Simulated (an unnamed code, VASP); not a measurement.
# Tl2Se: VASP beside the unnamed code, part 3 of 3

Aim: how closely do two programs agree when they are given the same cell, functional and k mesh? The cell is generated by rule, not measured, and may not be a known phase. The cell is taken from a series of runs on this material, whose earlier steps may have relaxed, scaled, displaced or heated it; both programs get it as it stands.

VASP 6.6.1 and the unnamed code.

So far: Set-up; VASP: zone-centre phonons, PBE.

The structure was built from a prototype and need not be the compound's stable phase.

## (3) the unnamed code: zone-centre phonons, PBE

Level of this step: the unnamed code beside VASP: Kohn-Sham DFT, plane waves, PBE (unnamed code).

The unnamed code runs on its default PAW (the set named soft_2) files.

The same cell, functional and mesh now go to the unnamed code, which takes its cutoff from its data sets.

input.yaml reads:

```yaml
crystal:
  lattice:
    - [4.2964472022, 0.0, 0.0]
    - [0.0, 7.5599555191, 0.0]
    - [0.0, 0.0, 6.8920736867]
  atoms:
    - { symbol: Se, position: [0.5, 0.5, 0.099560087] }
    - { symbol: Se, position: [0.0, 0.0, 0.900439913] }
    - { symbol: Tl, position: [0.5, 0.2529122207, 0.7405862306] }
    - { symbol: Tl, position: [0.0, 0.7529122207, 0.2594137694] }
    - { symbol: Tl, position: [0.5, 0.7470877793, 0.7405862306] }
    - { symbol: Tl, position: [0.0, 0.2470877793, 0.2594137694] }
kpoints:
  mp_grid: { grid: [8, 4, 6] }
hamiltonian:
  xc: pbe
scf:
  occupations: { method: fixed }
output:
  eigenvalues: true
phonons:
  method: dfpt
  dielectric: true
  rigid_motions: translations
```

Run with:

```bash
$ dft run input.yaml --threads 4 --pin off --max-ram 7168MiB --backend cpu --events-out ev --progress --plain --runs-dir out
```

Numbers of over 12 decimals in the logs are rounded to 6 here.

Log:

```text
Engine: dft, aarch64-unknown-linux-gnu
Pseudopotentials: kind: paw
Pseudopotential: Se, paw, valence charge 16, recommended cutoff 420 eV (normal), Se.paw
Pseudopotential: Tl, paw, valence charge 13, recommended cutoff 420 eV (normal), Tl.paw
Functional definition: PBE
  parameter kappa = 0.804
  parameter beta = 0.066725
  exchange = pbe_x(kappa = kappa, mu = beta*pi^2/3)
  correlation = pbe_c(beta = beta)
Crystal: 6 atoms, lattice volume = 223.861 Å³
Basis set: ecut = 420 eV, 4397 PW (Γ), exchange–correlation on 60×108×96 points (8 copies of the dense FFT grid, shifted against one another)
Bands: 51, of which v1, the nominal top of the filled ones, is band 42 counted from 1 (41 counted from 0)
Symmetry: 8 space group operations
k-points: 100 of 192 (irreducible under 1 space group operation, time reversal used)
Non-local potential: Se, projectors of the file, l = 0: 2, l = 1: 2, l = 2: 3, l = 3: 1
Non-local potential: Tl, projectors of the file, l = 0: 2, l = 1: 2, l = 2: 2, l = 3: 1
PAW form: soft (Blöchl's): semilocal exchange-correlation on the pseudo side does not see the compensation charge
PAW one-centre angular grid: Se, 590 points (default); XC on 64 Gauss nodes
PAW one-centre angular grid: Tl, 590 points (default); XC on 64 Gauss nodes
Initial density: superposition of atomic densities (neutral atoms: chi_scale 0, normalization atom), corrected by the library's trained network
Initial wavefunctions: pseudopotential atomic-orbital guess
Functional: x = pbe(κ = 0.804, μ = 0.219515), c = pbe(β = 0.066725)
SCF iter   1: F=—  HF=-56716.869415 eV  |F-HF|=—  |Δ(HF+E_count)|=         —  Δρ=1.54e-3  dr2=6.07e-3  ethr=1.77e-3  ⟨swp⟩=4.7  Hψ=17313  notcnv=0  defer=678
preconditioner: auto → Resta (q_TF=auto, 2.317 Å⁻¹)  ε∞=3.9  [insulator: Δε(μ)=0.261 eV  Ē_g=11.752 eV  n_scr=42 (ndim 8)  ℏωp=19.9 eV  f_vac=0.125  ε∞_Penn≈3.9]
SCF iter   2: F=—  HF=-56716.868360 eV  |F-HF|=—  |Δ(HF+E_count)|=   1.05e-3  Δρ=8.00e-4  dr2=1.50e-3  ethr=7.23e-6  ⟨swp⟩=2.0  Hψ=7390  notcnv=0  defer=700
SCF iter   3: F=—  HF=-56716.868681 eV  |F-HF|=—  |Δ(HF+E_count)|=   3.21e-4  Δρ=2.04e-4  dr2=2.25e-4  ethr=1.78e-6  ⟨swp⟩=2.0  Hψ=8357  notcnv=0  defer=700
SCF iter   4: F=—  HF=-56716.868701 eV  |F-HF|=—  |Δ(HF+E_count)|=   2.06e-5  Δρ=7.72e-5  dr2=2.43e-5  ethr=2.68e-7  ⟨swp⟩=2.0  Hψ=9034  notcnv=0  defer=278
SCF iter   5: F=—  HF=-56716.868724 eV  |F-HF|=—  |Δ(HF+E_count)|=   2.31e-5  Δρ=2.82e-5  dr2=3.30e-6  ethr=2.89e-8  ⟨swp⟩=2.0  Hψ=9034  notcnv=0  defer=268
SCF iter   6: F=—  HF=-56716.868815 eV  |F-HF|=—  |Δ(HF+E_count)|=   9.04e-5  Δρ=8.27e-6  dr2=2.43e-7  ethr=3.93e-9  ⟨swp⟩=2.0  Hψ=9034  notcnv=0  defer=267
SCF iter   7: F=—  HF=-56716.868815 eV  |F-HF|=—  |Δ(HF+E_count)|=   4.31e-7  Δρ=3.01e-6  dr2=3.01e-8  ethr=2.89e-10  ⟨swp⟩=2.0  Hψ=8034  notcnv=0  defer=267
SCF iter   8: F=—  HF=-56716.868815 eV  |F-HF|=—  |Δ(HF+E_count)|=   5.39e-8  Δρ=7.09e-7  dr2=1.78e-9  ethr=3.58e-11  ⟨swp⟩=2.0  Hψ=7779  notcnv=0  defer=267
SCF iter   9: F=—  HF=-56716.868815 eV  |F-HF|=—  |Δ(HF+E_count)|=   3.26e-9  Δρ=2.10e-7  dr2=1.13e-10  ethr=2.12e-12  ⟨swp⟩=2.0  Hψ=9013  notcnv=0  defer=267
SCF iter  10: F=-56716.868815 eV  HF=-56716.868815 eV  |F-HF|=0.00e0  |Δ(HF+E_count)|=  1.60e-10  Δρ=6.39e-8  dr2=1.37e-11  ethr=1.00e-12  ⟨swp⟩=11.8  Hψ=27920  notcnv=0
SCF 1 converged in 10 iterations: F = -56716.868815 eV  dr2 = 1.37e-11
  greatest PAW one-centre occupation: 1.000 electrons in one spin orbital (limit 2), on the Se atom at site 1 (counted from 0), in its partial waves of l = 2
NSCF: frozen V_eff on 13 k-points
DFPT response loops at Γ: preconditioner auto → Resta (q_TF=auto, 2.317 Å⁻¹)  ε∞=14.9 (no band partly filled); β = 1.00, the filter's whole step (`scf.mixing.beta` (0.50) is not read by the response loops at its default; to damp them type it under 1.00, their step now; it binds the ground state too); Broyden in place of MSR1
── the response to a field inside a basis, on 12×6×8 k-points: an SCF that follows is theirs, and a resumed run solves both again ──
Bands: 43, of which v1, the nominal top of the filled ones, is band 42 counted from 1 (41 counted from 0)
k-points: 72 of 576
Initial density: handed on by an earlier stage of this run
Initial wavefunctions: pseudopotential atomic-orbital guess (no wavefunctions were taken with the density)
Eigensolver: Dense (72 Hₖ)
SCF iter   1: F=—  HF=-56716.752016 eV  |F-HF|=—  |Δ(HF+E_count)|=         —  Δρ=1.86e-4  dr2=2.88e-5  ethr=1.00e-1
preconditioner: auto → Resta (q_TF=auto, 2.317 Å⁻¹)  ε∞=5.0  [insulator: Δε(μ)=0.553 eV  Ē_g=9.924 eV  n_scr=42 (ndim 8)  ℏωp=19.9 eV  f_vac=0.124  ε∞_Penn≈5.0]
SCF iter   2: F=—  HF=-56716.752033 eV  |F-HF|=—  |Δ(HF+E_count)|=   1.74e-5  Δρ=9.44e-5  dr2=7.88e-6  ethr=3.43e-8
SCF iter   3: F=—  HF=-56716.752043 eV  |F-HF|=—  |Δ(HF+E_count)|=   1.01e-5  Δρ=1.52e-5  dr2=5.28e-7  ethr=9.39e-9
SCF iter   4: F=-56716.752044 eV  HF=-56716.752044 eV  |F-HF|=3.60e-8  |Δ(HF+E_count)|=   5.33e-7  Δρ=3.44e-6  dr2=3.12e-8  ethr=6.29e-10
SCF 1 converged in 4 iterations: F = -56716.752044 eV  dr2 = 3.12e-8
  greatest PAW one-centre occupation: 1.000 electrons in one spin orbital (limit 2), on the Se atom at site 0 (counted from 0), in its partial waves of l = 2
DFPT response loops at Γ: preconditioner auto → Resta (q_TF=auto, 2.317 Å⁻¹)  ε∞=10.4 (no band partly filled); β = 1.00, the filter's whole step (`scf.mixing.beta` (0.50) is not read by the response loops at its default; to damp them type it under 1.00, their step now; it binds the ground state too); Broyden in place of MSR1
WARN: field response: ε∞ stands inside a basis, on 12×6×8 points; the force constants stand on the 8×4×6 k-mesh, whose period is 10.01 times the interband length at k = (0.0000, 0.2500, 0.0000), direct gap 1.250 eV, under 14: take them and everything formed from them as unconverged, and compare with a denser kpoints.mp_grid
SCF converged after 10 iterations
Free energy (F): -56716.868815 eV
Harris-Foulkes:  -56716.868815 eV  (|F-HF|=0.00e0)
Internal energy: -56716.868815 eV  (E = F + TS)
E sigma→0 (E₀):  -56716.868815 eV
Fermi energy:    5.962498 eV
--- Per-component energies (eV) ---
  E_band       = -995.242394
  E_kinetic    = 1565.227326
  E_local      = -10577.596253  (includes V_loc(G=0)·N_el)
  E_nonlocal   = 78.550599
  E_hartree    = 4673.843073
  E_xc         = -1130.862535
  E_vxc        = -763.103031  (∫ρ·V_xc dr)
  E_paw        = -44474.736254  (= ΣΔE_a)
  E_vpaw       = -646.006284  (= ΣTr[D̂ρ^β])
  E_aug_tail   = -0.001040  (compensation charges beyond the density's cutoff)
  E_ewald      = -6851.293732
  E_smearing   = -0.000000  (= −TS)
  E_closure    = 0.000000  (closes the sum)
  Σ components = -56716.868815   (vs F -56716.868815, Δ=0.00e0)
--- Band table (eV; the first three rows and the last of 100) ---
  k-point 0: bands = [... 38 lower, 4.4264, 4.8880, 4.9046, 5.5315, 6.2950, 6.7926, 9.4478, 9.4541, ... 5 higher]
  k-point 1: bands = [... 38 lower, 4.6846, 4.8952, 4.9817, 5.5759, 6.2324, 6.9981, 9.2007, 9.3324, ... 5 higher]
  k-point 2: bands = [... 38 lower, 4.8236, 4.8742, 5.3717, 5.5644, 6.6590, 7.2782, 8.4948, 9.0276, ... 5 higher]
  k-point 99: bands = [... 38 lower, 4.5965, 4.5965, 4.6071, 4.6071, 6.8884, 6.8884, 8.5895, 8.5895, ... 5 higher]
--- Phonons (Γ-DFPT): 6 representative perturbations + reference, on 100 of 192 k-points (Σ response iterations 18) ---
  k mesh reduced under 1 symmetry operation, with k and −k counted as one. Each operation leaves every solved perturbation unchanged. A smaller set is not considered because the run solves the response to a homogeneous field
  ASR residual: 1.882e-4 → 0.000e0 eV/Å²; symmetrization residual: 2.909e-5 eV/Å²
  ASR residual per site (eV/Å²): 1.88e-4 1.88e-4 7.12e-5 7.12e-5 7.12e-5 7.12e-5
  Γ frequencies (cm⁻¹): 0.00 0.00 0.00 26.91 29.40 33.17 34.27 37.58 40.27 44.95 66.07 69.94 87.56 88.02 88.20 91.91 111.85 133.52
  ε∞ (high-frequency dielectric tensor):
        8.607703     0.000000     0.000000
        0.000000    10.715864     0.000000
        0.000000     0.000000     9.579350
  ε⁰ (static dielectric tensor: ions relaxed, cell fixed):
       16.368452     0.000000    -0.000000
        0.000000    24.877829    -0.000000
       -0.000000    -0.000000    12.484227
  ε⁰ − ε∞ (ionic part):
        7.760749     0.000000    -0.000000
        0.000000    14.161965    -0.000000
       -0.000000    -0.000000     2.904877
  softest optical mode at Γ: 26.91 cm⁻¹; the repairs (sum rule, projections) moved no ω² at Γ by more than (1.58 cm⁻¹)²
  Born effective charges Z* (e; rows j = field, columns β = displacement):
    site 0:
        -3.01466    0.00000    0.00000
         0.00000   -3.74661    0.00000
         0.00000    0.00000   -2.33211
    site 1:
        -3.01466    0.00000    0.00000
         0.00000   -3.74661    0.00000
         0.00000    0.00000   -2.33211
    site 2:
         1.50733    0.00000    0.00000
         0.00000    1.87330    0.07302
         0.00000    0.00224    1.16606
    site 3:
         1.50733    0.00000    0.00000
         0.00000    1.87330   -0.07302
         0.00000   -0.00224    1.16606
    site 4:
         1.50733   -0.00000    0.00000
        -0.00000    1.87330   -0.07302
         0.00000   -0.00224    1.16606
    site 5:
[...]
Z* charge neutrality: 2.319e-2 e pre-enforcement
  solved inside a basis spanned on kpoints, on 12×6×8 k-points, its susceptibility summed on 16×8×10: ε∞ is read to err by 6.0e-2, Z* by 2.9e-2 e (field_mesh: kpoints solves on kpoints); Z* is corrected for what the basis lacks
  optical modes at Γ without the LO–TO term, one row a degenerate level:
      ω (cm⁻¹)  modes    IR ((D/Å)²/amu)
[...]
optical modes at Γ + LO–TO along q̂ = [1.0000, 0.0000, 0.0000]:
      ω (cm⁻¹)  modes    IR ((D/Å)²/amu)
[...]
optical modes at Γ + LO–TO along q̂ = [0.0000, 1.0000, 0.0000]:
      ω (cm⁻¹)  modes    IR ((D/Å)²/amu)
[...]
optical modes at Γ + LO–TO along q̂ = [0.0000, 0.0000, 1.0000]:
      ω (cm⁻¹)  modes    IR ((D/Å)²/amu)
[...]
66.07      1             0.0000
         70.01      1             0.0065
         87.56      1             0.0000
         88.02      1             9.4034
         88.20      1             6.3360
         91.91      1             0.0000
        127.56      1             3.7852
        133.52      1             0.0000
```

The job ended after 6.4 min (4 threads of Arm Neoverse V2, shared host).

Reading the cycles: dr2 is the Hartree energy of the density residual (eV), the measure of convergence; HF is the Harris–Foulkes estimate of the energy, which meets the free energy F at convergence.

## (4) Differences

Known differences besides the potentials themselves: fixed occupations in the unnamed code, narrow Gaussian smearing in VASP; VASP's response is taken on the typed mesh, the unnamed code refines its own for the field response alone; the data sets hold 84 valence electrons in the unnamed code (on its default PAW (the set named soft_2) files) and 64 in VASP; the cutoff is 420 eV in the unnamed code and 500 eV in VASP. Total energies have different zeros and are not compared.

Compared:

```tsv
quantity	unnamed code	VASP	difference
ε∞ xx	8.61	8.64	-0.39 %
ε∞ yy	10.72	10.63	+0.77 %
ε∞ zz	9.58	9.82	-2.42 %
Born charge of Se1 (mean of the diagonal) (e)	-3.03	-3.01	-0.02
Born charge of Tl3 (mean of the diagonal) (e)	1.52	1.51	+0.01
optical mode 1 (cm⁻¹)	26.9	27.2	-0.3
optical mode 2 (cm⁻¹)	29.4	29.7	-0.3
optical mode 3 (cm⁻¹)	33.2	33.5	-0.3
optical mode 4 (cm⁻¹)	34.3	34.1	+0.1
optical mode 5 (cm⁻¹)	37.6	37.3	+0.3
optical mode 6 (cm⁻¹)	40.3	40.8	-0.5
optical mode 7 (cm⁻¹)	45.0	44.9	+0.1
optical mode 8 (cm⁻¹)	66.1	65.9	+0.21 %
optical mode 9 (cm⁻¹)	69.9	70.2	-0.37 %
optical mode 10 (cm⁻¹)	87.6	88.1	-0.65 %
optical mode 11 (cm⁻¹)	88.0	88.6	-0.63 %
optical mode 12 (cm⁻¹)	88.2	88.6	-0.46 %
optical mode 13 (cm⁻¹)	91.9	92.3	-0.40 %
optical mode 14 (cm⁻¹)	111.8	112.3	-0.43 %
optical mode 15 (cm⁻¹)	133.5	134.1	-0.45 %
```

Modes are paired by rising frequency, not by their patterns, so a pair may set unlike modes beside each other; they are those without the splitting of longitudinal modes.

## (5) Summary of results

```json
{
 "r.m.s. difference of the optical zone-centre modes, each program's sorted by frequency (zone-centre phonons, PBE)": "0.39 cm⁻¹",
 "difference in ε∞ zz (zone-centre phonons, PBE)": "-2.4 %"
}
```

In words: The r.m.s. difference of the optical zone-centre modes, each program's sorted by frequency is 0.39 cm⁻¹ (zone-centre phonons, PBE). The data sets hold unlike numbers of valence electrons (84 in the unnamed code and 64 in VASP), so part of the differences may come from the potentials. Among the rows given in per cent, the largest difference of the zone-centre phonons, PBE pair is in ε∞ zz, -2.4 %. How closely two codes agree says nothing of how well the functional describes the real material.

[Lines on the potential files, build, host, timing and source positions are cut from VASP's logs without a mark.]

[Logs are printed without paths, hosts, clocks, repeated set-up lines and the standing remarks that a program may print on its own settings, such as how far it seeks lower states.]

[Hosts, paths, dates, database ids (printed as entryN), source tags and the programs' standing remarks are cut or masked in the printed files.]

[VASP runs that did not converge can be left out without a line of their own.]
